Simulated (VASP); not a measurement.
Method: HSE06 screened hybrid, VASP's PBE PAW potentials (set 64) (plane waves; VASP).

VASP ran on this input.

POSCAR:
```
C31GeSi31
8.7583310
  1.0000000497   0.0000000000   0.0000000000
  0.0000000000   1.0000000497   0.0000000000
  0.0000000000   0.0000000000   1.0000000497
Si C Ge
31 31 1
Cart
  0.4988790583   0.9983810442   0.9985977623
  0.7494032081   0.2504816065   0.9981097123
  0.7493743079   0.9979229693   0.2506134030
  0.0009271252   0.9989621406   0.9990423311
  0.2483085983   0.2484370680   0.9982483664
  0.5004886541   0.4993237365   0.9973753371
  0.7513124232   0.7516084703   0.9982760498
  0.2483046697   0.9981869810   0.2486133294
  0.4895382720   0.2408615615   0.2409589376
  0.7590166741   0.5102334159   0.2410223266
  0.5005419269   0.9972679688   0.4994761340
  0.7590259335   0.2407731490   0.5104309236
  0.7513816098   0.9981657938   0.7517139852
  0.0013670975   0.5008194983   0.9986167676
  0.2493419744   0.7504102972   0.9984334799
  0.0019436949   0.2504448194   0.2505719112
  0.2467400455   0.4997255764   0.2486104794
  0.5000689033   0.7529655127   0.2486156942
  0.0013849121   0.9983394260   0.5009902284
  0.2467313385   0.2484490999   0.4999324797
  0.7513865699   0.7530084495   0.4999386629
  0.2493636832   0.9982372958   0.7505683788
  0.5000931189   0.2483866804   0.7532255671
  0.7514311066   0.4997453090   0.7532179643
  0.0016408189   0.7515529694   0.2485933586
  0.0025881210   0.4992764060   0.4994459996
  0.2491804878   0.7506262389   0.5003162669
  0.0016516488   0.2484197906   0.7516482564
  0.2491696775   0.5000511234   0.7508920215
  0.4996629852   0.7506844505   0.7508653639
  0.0016189046   0.7503851251   0.7505943260
  0.6259208099   0.1256528809   0.1259489144
  0.8740223323   0.3737161921   0.1259833908
  0.8740008560   0.1256411474   0.3739934996
  0.1244729633   0.1248316657   0.1250826780
  0.3748281039   0.3759835023   0.1246605893
  0.6237236266   0.6249114635   0.1246971073
  0.8748236202   0.8753293520   0.1250911619
  0.3748788256   0.1245455767   0.3761948381
  0.8752652245   0.6249450563   0.3762559929
  0.6237818188   0.1244974651   0.6251027907
  0.8752453954   0.3759977796   0.6250745200
  0.8748503097   0.1248538360   0.8754981017
  0.1243699958   0.6251841031   0.1239349274
  0.3744864447   0.8752486927   0.1239378094
  0.1251587587   0.3746317512   0.3750073330
  0.3715702742   0.6280042022   0.3682741025
  0.6248997978   0.8744156013   0.3750454951
  0.1243719017   0.1235780659   0.6253861433
  0.3716274505   0.3679351448   0.6283929724
  0.6316457932   0.6280778156   0.6283617126
  0.8760153430   0.8752325007   0.6254781004
  0.3744995552   0.1236057474   0.8755473140
  0.6249426849   0.3747129628   0.8747575912
  0.8759890062   0.6252429341   0.8755526578
  0.1247015365   0.8750689048   0.3749315728
  0.1254605262   0.6244376101   0.6247970298
  0.3751792861   0.8742407214   0.6247805628
  0.1246121598   0.3746441813   0.8752751187
  0.3751309963   0.6245569938   0.8745164995
  0.6249587798   0.8751296262   0.8753053263
  0.1250431730   0.8745962505   0.8748858810
  0.5026754631   0.4970000695   0.4973452328
```

**INCAR**
```
SYSTEM = C31GeSi31
PREC = Normal
ENCUT = 400
EDIFF = 1E-5
NELM = 50
ALGO = Normal
LREAL = Auto
LASPH = .TRUE.
ISMEAR = 0
SIGMA = 0.05
GGA = PE
LMAXMIX = 4
LWAVE = .FALSE.
LCHARG = .FALSE.
NELMIN = 4
ISYM = 0
NELECT = 251.0
ISPIN = 2
NUPDOWN = 3
MAGMOM = 63*0.0476
LORBIT = 10
HFSCREEN = 0.2
AEXX = 0.25
LHFCALC = .TRUE.
PRECFOCK = Fast
ISIF = 0
```

File KPOINTS:
```
Automatic mesh
0
Gamma
1 1 1
0 0 0
```

POTCAR, in this order: Si C Ge (PBE.64 set). Program: vasp_gam. Read from the step before: WAVECAR.

The resulting files:

File OSZICAR:
```
       N       E                     dE             d eps       ncg     rms          rms(c)
DAV:   1    -0.546665098730E+03   -0.54667E+03   -0.97438E+00   632   0.791E+00    0.147E+01
DAV:   2    -0.546786211299E+03   -0.12111E+00   -0.29336E-01   700   0.126E+00    0.105E+01
DAV:   3    -0.546799142740E+03   -0.12931E-01   -0.40800E-02   714   0.508E-01    0.621E+00
DAV:   4    -0.546792707296E+03    0.64354E-02   -0.11287E-02   712   0.248E-01    0.359E+00
DAV:   5    -0.546790444765E+03    0.22625E-02   -0.17591E-03   716   0.986E-02    0.206E+00
DAV:   6    -0.546789670652E+03    0.77411E-03   -0.58654E-04   708   0.585E-02    0.117E+00
DAV:   7    -0.546789442196E+03    0.22846E-03   -0.18609E-04   708   0.321E-02    0.668E-01
DAV:   8    -0.546789368881E+03    0.73316E-04   -0.39868E-05   530   0.158E-02    0.387E-01
DAV:   9    -0.546789348107E+03    0.20774E-04   -0.26974E-05   434   0.123E-02    0.218E-01
DAV:  10    -0.546789344331E+03    0.37760E-05   -0.12536E-05   404   0.678E-03
   1 F= -.54678934E+03 E0= -.54678934E+03  d E =-.363602E-09  mag=     3.0000
```

File OUTCAR:
```
------------------------ aborting loop because EDIFF is reached ----------------------------------------
  volume of cell :      671.84
      direct lattice vectors                 reciprocal lattice vectors
     8.758331436  0.000000000  0.000000000     0.114176999  0.000000000  0.000000000
     0.000000000  8.758331436  0.000000000     0.000000000  0.114176999  0.000000000
     0.000000000  0.000000000  8.758331436     0.000000000  0.000000000  0.114176999
  FREE ENERGIE OF THE ION-ELECTRON SYSTEM (eV)
  ---------------------------------------------------
  free  energy   TOTEN  =      -546.7893443308 eV

  energy  without entropy=     -546.7893443304  energy(sigma->0) =     -546.78934433

  exchange ACFDT corr.  =         0.00000000  see jH, gK, PRB 81, 115126

 total charge

# of ion       s       p       d       tot
------------------------------------------
    1        0.707   0.966   0.000   1.673
    2        0.705   0.970   0.000   1.675
    3        0.705   0.969   0.000   1.675
    4        0.704   0.970   0.000   1.673
    5        0.706   0.964   0.000   1.670
    6        0.705   0.970   0.000   1.675
    7        0.705   0.965   0.000   1.670
    8        0.705   0.964   0.000   1.669
    9        0.742   0.914   0.000   1.656
   10        0.742   0.910   0.000   1.652
   11        0.705   0.970   0.000   1.675
   12        0.742   0.913   0.000   1.656
   13        0.705   0.964   0.000   1.669
   14        0.706   0.967   0.000   1.673
   15        0.704   0.970   0.000   1.674
   16        0.705   0.971   0.000   1.676
   17        0.706   0.976   0.000   1.682
   18        0.706   0.976   0.000   1.682
   19        0.707   0.966   0.000   1.673
   20        0.706   0.976   0.000   1.682
   21        0.707   0.976   0.000   1.682
   22        0.704   0.970   0.000   1.673
   23        0.706   0.976   0.000   1.682
   24        0.706   0.975   0.000   1.682
   25        0.705   0.965   0.000   1.670
   26        0.705   0.971   0.000   1.675
   27        0.706   0.965   0.000   1.671
   28        0.706   0.964   0.000   1.670
   29        0.706   0.965   0.000   1.671
   30        0.706   0.965   0.000   1.671
   31        0.704   0.970   0.000   1.674
   32        0.846   1.678   0.000   2.525
   33        0.845   1.683   0.000   2.527
   34        0.846   1.679   0.000   2.525
   35        0.841   1.701   0.000   2.542
   36        0.846   1.684   0.000   2.529
   37        0.844   1.687   0.000   2.531
   38        0.841   1.701   0.000   2.541
   39        0.844   1.687   0.000   2.531
   40        0.845   1.686   0.000   2.531
   41        0.844   1.688   0.000   2.532
   42        0.846   1.684   0.000   2.529
   43        0.841   1.701   0.000   2.542
   44        0.841   1.707   0.000   2.548
   45        0.842   1.705   0.000   2.547
   46        0.836   1.714   0.000   2.549
   47        0.849   1.656   0.000   2.505
   48        0.836   1.712   0.000   2.548
   49        0.842   1.706   0.000   2.547
   50        0.847   1.660   0.000   2.507
   51        0.849   1.655   0.000   2.504
   52        0.842   1.705   0.000   2.547
   53        0.842   1.706   0.000   2.547
   54        0.836   1.713   0.000   2.549
   55        0.841   1.706   0.000   2.547
   56        0.845   1.694   0.000   2.539
   57        0.840   1.701   0.000   2.541
   58        0.840   1.702   0.000   2.542
   59        0.846   1.692   0.000   2.538
   60        0.840   1.701   0.000   2.542
   61        0.845   1.695   0.000   2.540
   62        0.837   1.714   0.000   2.552
   63        1.084   1.272   0.166   2.523
--------------------------------------------------
tot         49.185  83.646   0.166 132.997

 magnetization (x)

# of ion       s       p       d       tot
------------------------------------------
    1       -0.001   0.008   0.000   0.008
    2       -0.001   0.009   0.000   0.008
    3       -0.001   0.011   0.000   0.009
    4       -0.001   0.007   0.000   0.006
    5       -0.001   0.008   0.000   0.007
    6       -0.001   0.008   0.000   0.007
    7       -0.000   0.006   0.000   0.006
    8       -0.001   0.007   0.000   0.007
    9       -0.000   0.006   0.000   0.006
   10        0.002   0.016   0.000   0.017
   11       -0.001   0.009   0.000   0.008
   12        0.000   0.008   0.000   0.008
   13       -0.001   0.007   0.000   0.007
   14       -0.001   0.006   0.000   0.005
   15       -0.001   0.007   0.000   0.006
   16       -0.001   0.008   0.000   0.007
   17       -0.001   0.010   0.000   0.009
   18       -0.001   0.010   0.000   0.009
   19       -0.001   0.008   0.000   0.007
   20       -0.001   0.009   0.000   0.009
   21       -0.001   0.010   0.000   0.009
   22       -0.001   0.007   0.000   0.006
...
```
(Selected blocks of OUTCAR.)

The cell is charged, with a uniform compensating background. The supercell is sampled at Γ alone, which is coarse: total energies, pressure and levels can be off, energies of defects by several tenths of an eV.

The cell is a supercell with a defect, built from SiC (zinc blende): Ge_Si-vac_C, charge +1. NUPDOWN holds the total moment at 3 μB, a high-spin state. It is an excited state, not the ground state: the highest filled spin-up level (9.04 eV) lies above the lowest empty spin-down level (7.39 eV). The cell's shape comes from a PBE relaxation.
